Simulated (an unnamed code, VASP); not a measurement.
# ZrN in two plane-wave programs

Aim: how closely do two programs agree when they are given the same cell, functional and k mesh? Of the first pair: The cell is taken from a series of runs on this material, whose earlier steps may have relaxed, scaled, displaced or heated it; both programs get it as it stands.

Main program and level: unnamed code; plane waves, with VASP 6.6.1 beside it; PBEsol.

### 1. The structure

It takes space group Fm-3m (No. 225, cubic). Conventional cell: a = 4.553 Å, b = 4.553 Å, c = 4.553 Å, α = 90.00°, β = 90.00°, γ = 90.00°. Zr has 6 N at 2.28 Å nearest. Nearest to N lie 6 Zr at 2.28 Å. Farther neighbours and most contacts between anions are not listed.

### 2. The unnamed code: relaxation of cell and atoms, PBEsol

The unnamed code runs on its PAW soft_1 files.

The relaxed volume is the usual yardstick between codes: in a stiff, nearly cubic crystal its relative difference is about their pressure difference at one cell divided by the bulk modulus.

The input, input.yaml:

```yaml
crystal:
  lattice:
    - [0.0, 2.2763335005, 2.2763335005]
    - [2.2763335005, 0.0, 2.2763335005]
    - [2.2763335005, 2.2763335005, 0.0]
  atoms:
    - { symbol: Zr, position: [0.0, 0.0, 0.0] }
    - { symbol: "N", position: [0.5, 0.5, 0.5] }
kpoints:
  mp_grid: { grid: [16, 16, 16] }
scf:
  occupations: { method: fermi_dirac, width: 0.05 }
hamiltonian:
  xc: pbesol
  pseudopotentials: { kind: paw, paw: { folder: soft_1 }, xc_functional: pbe }
basis:
  ecutwfc: 600
output:
  forces: true
  stress: true
relax:
  f_tol: 0.005
  max_steps: 70
  cell: { stress_tol: 0.02, p_target: 0 }
```

On the command line:

```bash
dft run input.yaml --threads 4 --pin off --max-ram 10240MiB --backend cpu --events-out ev --progress --plain --runs-dir out
```

Numbers of over 12 decimals in the logs are rounded to 6 here.

Log:

```text
Engine: dft, aarch64-unknown-linux-gnu
Pseudopotentials: kind: paw
Pseudopotential: Zr, paw, valence charge 12, recommended cutoff 420 eV (normal), soft_1/Zr.paw
Pseudopotential: N, paw, valence charge 5, recommended cutoff 420 eV (normal), soft_1/N.paw
Functional definition: PBEsol
  exchange = pbesol_x
  correlation = pbesol_c
Crystal: 2 atoms, lattice volume = 23.591 Å³
Basis set: ecut = 600 eV, 749 PW (Γ), exchange–correlation on 54×54×54 points (8 copies of the dense FFT grid, shifted against one another)
Bands: 13, of which v1, the nominal top of the filled ones, is band 9 counted from 1 (8 counted from 0)
Symmetry: 48 space group operations
Space group: Fm-3m (ITA 225), of the structure as read, at distance tolerance 2.9e-5 Å
k-points: 145 of 4096
Non-local potential: Zr, projectors of the file, l = 0: 3, l = 1: 2, l = 2: 2, l = 3: 1
Non-local potential: N, projectors of the file, l = 0: 2, l = 1: 2, l = 2: 1
PAW form: soft (Blöchl's): semilocal exchange-correlation on the pseudo side does not see the compensation charge
PAW frozen core: Zr, regenerated for the run's functional, and the local potential with it (the file was generated under x = pbe(κ = 0.804, μ = 0.219515), c = pbe(β = 0.066725))
PAW frozen core: N, regenerated for the run's functional, and the local potential with it (the file was generated under x = pbe(κ = 0.804, μ = 0.219515), c = pbe(β = 0.066725))
PAW one-centre angular grid: Zr, 590 points (default); XC on 64 Gauss nodes
PAW one-centre angular grid: N, 110 points (default); XC on 64 Gauss nodes
Initial density: superposition of atomic densities (chi_scale 0.1, normalization cell, long waves kept (reshape's long-wave potential 0.00 eV rms))
Initial wavefunctions: pseudopotential atomic-orbital guess
Functional: x = pbesol(κ = 0.804, μ = 0.123457), c = pbesol(β = 0.046)
SCF iter   1: F=—  HF=-4511.063655 eV  |F-HF|=—  |Δ(HF+E_count)|=         —  Δρ=3.94e-2  dr2=4.16e-1  ethr=3.10e-3  ⟨swp⟩=5.2  Hψ=9500  notcnv=0
preconditioner: auto → none  [metal: Δε(μ)=0.042 eV  Ē_g=19.046 eV  σ=0.050 eV  W_gap=0.20  n_scr=8 (ndim 8)  ℏωp=29.6 eV  f_vac=0.000  D(μ)=0.65/eV (n_scr^D=0)  sad-step TF]
SCF iter   2: F=—  HF=-4511.042056 eV  |F-HF|=—  |Δ(HF+E_count)|=   2.16e-2  Δρ=2.72e-2  dr2=2.14e-1  ethr=2.45e-3  ⟨swp⟩=1.0  Hψ=3045  notcnv=0
SCF iter   3: F=—  HF=-4511.001651 eV  |F-HF|=—  |Δ(HF+E_count)|=   4.04e-2  Δρ=1.74e-3  dr2=3.06e-4  ethr=1.26e-3  ⟨swp⟩=2.0  Hψ=2978  notcnv=0
SCF iter   4: F=—  HF=-4511.001987 eV  |F-HF|=—  |Δ(HF+E_count)|=   3.36e-4  Δρ=4.30e-4  dr2=4.67e-5  ethr=1.80e-6  ⟨swp⟩=2.0  Hψ=2937  notcnv=0  defer=21
SCF iter   5: F=—  HF=-4511.001983 eV  |F-HF|=—  |Δ(HF+E_count)|=   4.10e-6  Δρ=4.77e-5  dr2=2.24e-7  ethr=2.75e-7  ⟨swp⟩=2.1  Hψ=2343  notcnv=0  defer=21
SCF iter   6: F=-4511.001983 eV  HF=-4511.001983 eV  |F-HF|=2.71e-9  |Δ(HF+E_count)|=   3.99e-8  Δρ=1.32e-5  dr2=1.02e-8  ethr=5.88e-10  ⟨swp⟩=4.2  Hψ=6254  notcnv=0
SCF 1 converged in 6 iterations: F = -4511.001983 eV  dr2 = 1.02e-8
  greatest PAW one-centre occupation: 0.996 electrons in one spin orbital (limit 2), on the Zr atom at site 0 (counted from 0), in its partial waves of l = 0
relax step   1: F+E_penalty+E_count = -4511.00198309 eV  Δ(F+E_penalty+E_count) = +0.000e0 eV  max|allowed force component| = 9.072e-30 eV/Å  Δτ_max = 0.0000 Å  P = -0.002 GPa  Ω = 23.591 Å³  (6 SCF iters, dr2 threshold 1.00e-7 eV, accepted)
Initial density: handed on by an earlier stage of this run
Initial wavefunctions: pseudopotential atomic-orbital guess (no wavefunctions were taken with the density)
iter 1 solved again at ethr=5.72e-8 eV; its pass at ethr=3.10e-3 eV (dr2=9.73e-6 eV) is discarded
SCF iter   1: F=—  HF=-4511.001981 eV  |F-HF|=—  |Δ(HF+E_count)|=         —  Δρ=1.32e-5  dr2=9.92e-9  ethr=5.72e-8  ⟨swp⟩=3.2  Hψ=15372  notcnv=0
preconditioner: auto → none  [metal: Δε(μ)=0.010 eV  Ē_g=18.940 eV  σ=0.050 eV  W_gap=0.05  n_scr=8 (ndim 8)  ℏωp=29.6 eV  f_vac=0.000  D(μ)=0.72/eV (n_scr^D=0)]
SCF iter   2: F=—  HF=-4511.001983 eV  |F-HF|=—  |Δ(HF+E_count)|=   1.78e-6  Δρ=6.44e-6  dr2=1.92e-9  ethr=5.84e-11  ⟨swp⟩=2.2  Hψ=2951  notcnv=0
SCF iter   3: F=—  HF=-4511.001983 eV  |F-HF|=—  |Δ(HF+E_count)|=   1.45e-9  Δρ=8.99e-7  dr2=5.31e-11  ethr=1.13e-11  ⟨swp⟩=2.3  Hψ=2985  notcnv=0
iter 4 did not close the SCF: its close was put off for the readings that it lacked (scf_convergence_deferred on its scf_iter line)
SCF iter   4: F=-4511.001983 eV  HF=-4511.001983 eV  |F-HF|=0.00e0  |Δ(HF+E_count)|=  2.91e-11  Δρ=1.23e-7  dr2=1.20e-12  ethr=1.00e-12  ⟨swp⟩=1.0  Hψ=1885  notcnv=0
iter 5 did not close the SCF: its close was put off for the readings that it lacked (scf_convergence_deferred on its scf_iter line)
SCF iter   5: F=-4511.001983 eV  HF=-4511.001983 eV  |F-HF|=0.00e0  |Δ(HF+E_count)|=    0.00e0  Δρ=1.61e-8  dr2=3.19e-14  ethr=1.00e-12  ⟨swp⟩=1.0  Hψ=1885  notcnv=0
iter 6 did not close the SCF: its close was put off for the readings that it lacked (scf_convergence_deferred on its scf_iter line)
SCF iter   6: F=-4511.001983 eV  HF=-4511.001983 eV  |F-HF|=9.09e-13  |Δ(HF+E_count)|=  9.09e-13  Δρ=3.84e-9  dr2=3.34e-15  ethr=1.00e-12  ⟨swp⟩=1.0  Hψ=1885  notcnv=0
iter 7 did not close the SCF: its close was put off for the readings that it lacked (scf_convergence_deferred on its scf_iter line)
SCF iter   7: F=-4511.001983 eV  HF=-4511.001983 eV  |F-HF|=9.09e-13  |Δ(HF+E_count)|=  1.82e-12  Δρ=8.08e-10  dr2=1.67e-16  ethr=1.00e-12  ⟨swp⟩=1.0  Hψ=1885  notcnv=0
SCF iter   8: F=-4511.001983 eV  HF=-4511.001983 eV  |F-HF|=1.82e-12  |Δ(HF+E_count)|=  9.09e-13  Δρ=3.82e-10  dr2=3.18e-17  ethr=1.00e-12  ⟨swp⟩=2.0  Hψ=4792  notcnv=0
SCF 2 converged in 8 iterations: F = -4511.001983 eV  dr2 = 3.18e-17
relax step   2: F+E_penalty+E_count = -4511.00198309 eV  Δ(F+E_penalty+E_count) = -1.439e-9 eV  max|allowed force component| = 3.681e-30 eV/Å  Δτ_max = 0.0000 Å  P = -0.002 GPa  Ω = 23.591 Å³  stress off target by 1.74e-3 GPa  SCF on the basis re-selected at this cell (its energy is not comparable with the rows above)  (8 SCF iters)
basis re-selected at this cell: Δ(F+E_penalty+E_count) = -1.439e-9 eV, ΔP = +0.000 GPa vs the last step (what re-selecting the basis moved, of the pressure what is left beyond the Pulay correction that the steps carried, after the strain that the cell walked since its last selection, with what the two solves' SCF thresholds leave and, on support functions, any second-order correction that the steps lacked; it is no m [...]
SCF converged after 8 iterations
Free energy (F): -4511.001983 eV
Harris-Foulkes:  -4511.001983 eV  (|F-HF|=1.82e-12)
Internal energy: -4510.996358 eV  (E = F + TS)
E sigma→0 (E₀):  -4510.999170 eV
Entropy (-TS):   -0.005625 eV (-2.813 meV/atom)
Fermi energy:    17.883834 eV
--- Per-component energies (eV) ---
  E_band       = -21.350059
  E_kinetic    = 448.154178
  E_local      = -575.566394  (includes V_loc(G=0)·N_el)
  E_nonlocal   = 110.187512
  E_hartree    = 185.873363
  E_xc         = -214.987536
  E_vxc        = -260.618300  (∫ρ·V_xc dr)
  E_paw        = -3032.673467  (= ΣΔE_a)
  E_vpaw       = -115.253802  (= ΣTr[D̂ρ^β])
  E_aug_tail   = 0.000020  (compensation charges beyond the density's cutoff)
  E_ewald      = -1432.177854
  E_core_change = 0.193820  (= ΣΔE_core)
  E_smearing   = -0.005625  (= −TS)
  E_closure    = 0.000000  (closes the sum)
  Σ components = -4511.001983   (vs F -4511.001983, Δ=0.00e0)
--- Forces (eV/Å), atoms counted from 1 ---
  atom   1  Zr    -0.00000000     0.00000000    -0.00000000
  atom   2  N      0.00000000    -0.00000000     0.00000000
  max |Σ_I F_I| component: 5.26e-30 eV/Å
--- Stress (GPa, compression-positive) ---
       -0.001736      -0.000000       0.000000
        0.000000      -0.001736      -0.000000
       -0.000000       0.000000      -0.001736
  P = ⅓ Tr σ = -0.0017 GPa (-0.017 kbar)
--- Relaxed structure (1 steps of the walk, 1 accepted, 1 SCFs on fresh bases) ---
  F+E_penalty+E_count = -4511.00198309 eV   max|allowed force component| = 3.681e-30 eV/Å   (the final SCF, on the basis selected at the relaxed cell)
  cell:  # Å, volume = 23.5905 Å³
    - [0.0, 2.2763335005, 2.2763335005]
    - [2.2763335005, 0.0, 2.2763335005]
    - [2.2763335005, 2.2763335005, 0.0]
  atoms:
    - { symbol: Zr, position: [0.0, 0.0, 0.0] }
    - { symbol: N, position: [0.5, 0.5, 0.5] }
```

It took 2 s on 4 threads of Arm Neoverse V2, shared host; peak memory 0.38 GiB.

### 3. VASP: relaxation of cell and atoms, PBEsol

The same cell, functional, mesh and smearing now go to VASP, with its own data sets.

Lines of VASP's logs that name or quote its potential files are left out.

The input, INCAR:

```
SYSTEM = ZrN
PREC = Accurate
ENCUT = 600
EDIFF = 1E-07
NELM = 120
ISMEAR = -1
SIGMA = 0.05
LREAL = .FALSE.
ALGO = Normal
GGA = PS
NBANDS = 14
LASPH = .TRUE.
LORBIT = 11
LWAVE = .FALSE.
LCHARG = .FALSE.
ISIF = 3
IBRION = 2
NSW = 80
EDIFFG = -0.005
GGA_COMPAT = .FALSE.
NELMIN = 4
KPAR = 2
```

The input, POSCAR:

```
ZrN
1.0
    0.0000000000      2.2763335005      2.2763335005
    2.2763335005      0.0000000000      2.2763335005
    2.2763335005      2.2763335005      0.0000000000
Zr N
1 1
Direct
    0.0000000000      0.0000000000      0.0000000000
    0.5000000000      0.5000000000      0.5000000000
```

The input, KPOINTS:

```
Automatic mesh
0
Gamma
16 16 16
0 0 0
```

Potentials, in the order of the species: Zr_sv and N (PBE family, release 64).

On the command line:

```bash
mpirun -np 2 vasp_std
```

Log:

```text
[banner, memory and clock lines left out]
running    2 mpi-ranks, on    1 nodes
 distrk:  each k-point on    1 cores,    2 groups
 distr:  one band on    1 cores,    1 groups

 POSCAR found type information on POSCAR ZrN
 POSCAR found :  2 types and       2 ions
|                                                                             |
|               ----> ADVICE to this user running VASP <----                  |
|                                                                             |
|     You enforced a specific xc type in the INCAR file but a different       |
|     [... a line on the potential file left out ...]
|     I HOPE YOU KNOW WHAT YOU ARE DOING!                                     |
|                                                                             |

 LDA part: xc-table for (Slater+PW92), standard interpolation
 POSCAR, INCAR and KPOINTS ok, starting setup
 FFT: planning ... GRIDC
 FFT: planning ... GRID_SOFT
 FFT: planning ... GRID
 WAVECAR not read
 entering main loop
       N       E                     dE             d eps       ncg     rms          rms(c)
DAV:   1     0.135378352546E+03    0.13538E+03   -0.10216E+04  4076   0.136E+03
DAV:   2    -0.184906738884E+02   -0.15387E+03   -0.14521E+03  5066   0.359E+02
DAV:   3    -0.246104012672E+02   -0.61197E+01   -0.60572E+01  5626   0.699E+01
DAV:   4    -0.247637625918E+02   -0.15336E+00   -0.15326E+00  5094   0.933E+00
DAV:   5    -0.247665182159E+02   -0.27556E-02   -0.27555E-02  5514   0.101E+00    0.233E+01
DAV:   6    -0.216946916638E+02    0.30718E+01   -0.81801E+00  4770   0.286E+01    0.901E+00
DAV:   7    -0.215913078182E+02    0.10338E+00   -0.65113E-01  4770   0.737E+00    0.733E+00
DAV:   8    -0.215727846712E+02    0.18523E-01   -0.27621E-01  4806   0.483E+00    0.367E+00
DAV:   9    -0.215580783764E+02    0.14706E-01   -0.69010E-02  4588   0.236E+00    0.119E+00
DAV:  10    -0.215574797094E+02    0.59867E-03   -0.20525E-03  4988   0.497E-01    0.378E-01
DAV:  11    -0.215573803727E+02    0.99337E-04   -0.52187E-04  4690   0.218E-01    0.633E-02
DAV:  12    -0.215573753919E+02    0.49808E-05   -0.12733E-05  5102   0.312E-02    0.475E-03
DAV:  13    -0.215573752664E+02    0.12552E-06   -0.27117E-07  4722   0.518E-03    0.175E-03
DAV:  14    -0.215573752562E+02    0.10173E-07   -0.14549E-08  2516   0.131E-03
   1 F= -.21557375E+02 E0= -.21554565E+02  d E =-.215574E+02
 curvature:   0.00 expect dE= 0.000E+00 dE for cont linesearch  0.000E+00
 trial: gam= 0.00000 g(F)=  0.182E-60 g(S)=  0.618E-04 ort = 0.000E+00 (trialstep = 0.100E+01)
 search vector abs. value=  0.618E-04
 bond charge predicted
       N       E                     dE             d eps       ncg     rms          rms(c)
DAV:   1    -0.215578084043E+02   -0.43314E-03   -0.15370E-02  4282   0.130E+00    0.290E-01
DAV:   2    -0.215574126242E+02    0.39578E-03   -0.90135E-04  4810   0.330E-01    0.863E-02
DAV:   3    -0.215573356734E+02    0.76951E-04   -0.48468E-04  5970   0.180E-01    0.384E-02
DAV:   4    -0.215573422703E+02   -0.65969E-05   -0.75386E-06  5092   0.296E-02    0.203E-02
DAV:   5    -0.215573477444E+02   -0.54741E-05   -0.87947E-06  6582   0.160E-02    0.639E-03
DAV:   6    -0.215573478549E+02   -0.11052E-06   -0.13392E-06  6634   0.746E-03    0.160E-03
DAV:   7    -0.215573478109E+02    0.44063E-07   -0.11505E-08  2402   0.131E-03
   2 F= -.21557348E+02 E0= -.21554533E+02  d E =0.274453E-04
 trial-energy change:    0.000027  1 .order    0.000026   -0.000062    0.000115
 step:   0.3425(harm=  0.3500)  dis= 0.00000  next Energy=   -21.557386 (dE=-0.105E-04)
 bond charge predicted
       N       E                     dE             d eps       ncg     rms          rms(c)
DAV:   1    -0.215575839971E+02   -0.23614E-03   -0.66440E-03  4300   0.857E-01    0.191E-01
DAV:   2    -0.215574091489E+02    0.17485E-03   -0.38664E-04  4804   0.216E-01    0.566E-02
DAV:   3    -0.215573753684E+02    0.33780E-04   -0.20940E-04  5958   0.118E-01    0.253E-02
DAV:   4    -0.215573798529E+02   -0.44845E-05   -0.32448E-06  5074   0.194E-02    0.134E-02
DAV:   5    -0.215573845972E+02   -0.47443E-05   -0.38231E-06  6582   0.105E-02    0.420E-03
DAV:   6    -0.215573856788E+02   -0.10817E-05   -0.58137E-07  6462   0.492E-03    0.105E-03
DAV:   7    -0.215573857064E+02   -0.27532E-07   -0.52617E-09  2282   0.878E-04
   3 F= -.21557386E+02 E0= -.21554574E+02  d E =-.104502E-04
 curvature:  -0.18 expect dE=-0.174E-08 dE for cont linesearch -0.174E-08
 trial: gam=-0.01254 g(F)=  0.925E-62 g(S)=  0.996E-08 ort = 0.784E-06 (trialstep = 0.869E+00)
 search vector abs. value=  0.102E-09
 reached required accuracy - stopping structural energy minimisation
```

From OUTCAR (step 3):

```text
ion  position               nearest neighbor table
   1  0.000  0.000  0.000-   2 2.28   2 2.28   2 2.28   2 2.28   2 2.28   2 2.28
   2  0.500  0.500  0.500-   1 2.28   1 2.28   1 2.28   1 2.28   1 2.28   1 2.28

  LATTYP: Found a face centered cubic cell.
 ALAT       =     4.5526670010

 Subroutine GETGRP returns: Found 48 space group operations
 (whereof 48 operations were pure point group operations)

The static configuration has the point symmetry O_h .

 Found    145 irreducible k-points:

   k-points           NKPTS =    145   k-points in BZ     NKDIM =    145   number of bands    NBANDS=     14

   dimension x,y,z NGX =    28 NGY =   28 NGZ =   28
   dimension x,y,z NGXF=    56 NGYF=   56 NGZF=   56

   ENCUT  =  600.0 eV  44.10 Ry    6.64 a.u.   6.43  6.43  6.43*2*pi/ulx,y,z

   NELECT =      17.0000    total number of electrons

 k-points in reciprocal lattice and weights: Automatic mesh
   0.00000000  0.00000000  0.00000000       0.000
   0.06250000  0.00000000  0.00000000       0.002
   0.12500000  0.00000000  0.00000000       0.002
   0.18750000  0.00000000  0.00000000       0.002
   0.25000000  0.00000000  0.00000000       0.002
   0.31250000  0.00000000  0.00000000       0.002
   0.37500000  0.00000000  0.00000000       0.002
   0.43750000  0.00000000  0.00000000       0.002
   0.50000000  0.00000000  0.00000000       0.001
[...]
-0.31250000  0.50000000  0.18750000       0.003
  -0.25000000  0.50000000  0.25000000       0.001

 average (electrostatic) potential at core
       1 -71.7876       2 -57.3974

 E-fermi :  12.0756

 k-point     1 :       0.0000    0.0000    0.0000
  band No.  band energies     occupation
    ...
      7       9.4241      2.00000
      8       9.4241      2.00000
      9      11.6558      1.99955
     10      11.6558      1.99955
     11      11.6558      1.99955
     12      13.7023      0.00000
     13      13.7023      0.00000
     14      15.1399      0.00000

 k-point     2 :       0.0625    0.0000    0.0000
  band No.  band energies     occupation
    ...
      7       9.1778      2.00000
      8       9.1778      2.00000
      9      11.7824      1.99434
     10      11.7824      1.99434
     11      11.7862      1.99389
     12      14.0098      0.00000
     13      14.0098      0.00000
     14      15.3770      0.00000

 k-point     3 :       0.1250    0.0000    0.0000
  band No.  band energies     occupation
    ...
      7       8.6226      2.00000
      8       8.6226      2.00000
      9      12.0326      1.40535
     10      12.1074      0.69250
     11      12.1074      0.69250
     12      14.7927      0.00000
     13      14.7927      0.00000
     14      15.9939      0.00000

  Total        0.0003710      0.0003710      0.0003710     -0.0000000      0.0000000      0.0000000
  in kB        0.0251790      0.0251790      0.0251790     -0.0000000      0.0000000      0.0000000
  external PRESSURE =       0.0251790 kB  Pullay stress =       0.0000000 kB

  energy-cutoff  :      600.00
  volume of cell :       23.61
      direct lattice vectors                 reciprocal lattice vectors
    -0.000000000  2.276883012  2.276883012    -0.219598459  0.219598459  0.219598459
     2.276883012  0.000000000  2.276883012     0.219598459 -0.219598459  0.219598459
     2.276883012  2.276883012 -0.000000000     0.219598459  0.219598459 -0.219598459

 POSITION                                       TOTAL-FORCE (eV/Angst)
 -----------------------------------------------------------------------------------
      0.00000      0.00000      0.00000         0.000000      0.000000     -0.000000
      2.27688      2.27688      2.27688        -0.000000      0.000000      0.000000
 -----------------------------------------------------------------------------------
    total drift:                                0.000000      0.000000      0.000000

  FREE ENERGIE OF THE ION-ELECTRON SYSTEM (eV)
  ---------------------------------------------------
  free  energy   TOTEN  =       -21.5573857064 eV

  energy  without entropy=      -21.5517613018  energy(sigma->0) =      -21.55457350

 reached required accuracy - stopping structural energy minimisation

 total charge
# of ion       s       p       d       tot
------------------------------------------
    1        2.166   6.035   1.706   9.907
    2        1.234   2.465   0.000   3.699
--------------------------------------------------
tot          3.400   8.500   1.706  13.606

[... 3 further parts left out ...]
```

This run has no spin polarisation. Its electron count is odd, so without a moment it is a metal by construction. The PAW data sets were made with PBE, which is usual practice but a small mismatch for other functionals. The run keeps the 48 symmetry operations of its start, so it cannot find a distortion of lower symmetry.

### 4. Differences

Known differences besides the potentials themselves: the unnamed code makes its cores anew for this functional, VASP keeps those of its PBE data sets; the unnamed code adds a Pulay correction to the stress that steers its cell, VASP none. Total energies have different zeros and are not compared.

The two programs side by side:

| quantity | unnamed code | VASP | difference |
| --- | --- | --- | --- |
| volume (Å³) | 23.59 | 23.61 | -0.07 % |
| edge a after relaxation, in the typed setting (Å) | 3.219 | 3.220 | -0.02 % |

(Part 1 of 2 ends here.)

[Lines on the potential files, build, host, timing and source positions are cut from VASP's logs without a mark.]

[Logs are printed without paths, hosts, clocks, repeated set-up lines and the standing remarks that a program may print on its own settings, such as how far it seeks lower states.]

[Hosts, paths, dates, database ids (printed as entryN), source tags and the programs' standing remarks are cut or masked in the printed files.]

[VASP runs that did not converge can be left out without a line of their own.]
